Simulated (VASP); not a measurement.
These are PBEsol GGA, VASP's PBE PAW potentials (set 64) (plane waves; VASP) values and carry that method's errors.

VASP ran on this input.

### POSCAR
```
Al3Sc
1.0
  3.7938972424   0.0000000000   0.0000000000
  0.0000000000   3.7938972424   0.0000000000
  0.0000000000   0.0000000000   3.7938972424
Sc Al
1 3
Cart
  0.0000000000   0.0000000000   0.0000000000
  0.0000000000   1.8969486212   1.8969486212
  1.8969486212   0.0000000000   1.8969486212
  1.8969486212   1.8969486212   0.0000000000
```

### INCAR
```
SYSTEM=Al3Sc
PREC=Accurate; ENCUT=500; LREAL=F
LASPH=T
EDIFF=1E-6; NELM=100; ALGO=Normal
LMAXMIX=4
ISMEAR=1; SIGMA=0.1
GGA=PS
IBRION=2; NSW=40; ISIF=3
EDIFFG=-0.02; PSTRESS=300
LWAVE=F; LCHARG=F
```

**KPOINTS**
```
Automatic
0
Gamma
  8 8 8
```

POTCAR, in this order: Sc_sv Al (PBE.64 set). Program: vasp_std.

What does the run give for the energy per atom (σ→0, without the pressure–volume term) and band gap (on the k-mesh)?

```json
{
 "energy per atom (σ→0)": "-4.935 eV/atom",
 "band gap (on the k-mesh)": "none (metal, semimetal or under 0.01 eV)"
}
```

File OSZICAR:
```
...
DAV:   6    -0.198344186816E+02    0.77116E+00   -0.34592E+00  1576   0.250E+01    0.582E+00
DAV:   7    -0.197629746268E+02    0.71444E-01   -0.69822E-02  1104   0.207E+00    0.276E+00
DAV:   8    -0.197416778852E+02    0.21297E-01   -0.26562E-02  1528   0.140E+00    0.287E-01
DAV:   9    -0.197411987098E+02    0.47918E-03   -0.26765E-03  1220   0.456E-01    0.138E-01
DAV:  10    -0.197411654003E+02    0.33310E-04   -0.39361E-04  1304   0.149E-01    0.107E-01
DAV:  11    -0.197411480874E+02    0.17313E-04   -0.46381E-05  1264   0.467E-02    0.100E-02
DAV:  12    -0.197411485970E+02   -0.50966E-06   -0.31616E-06  1192   0.153E-02
   1 F= -.95160533E+01 E0= -.95158598E+01  d E =-.951605E+01
```

The compound is Al3Sc in the L1_2 structure. It was relaxed first under an external pressure of 30 GPa. With PSTRESS set, F and E0 in the last line of OSZICAR include the pressure–volume term, so they are enthalpies; the DAV lines give the energy without it.
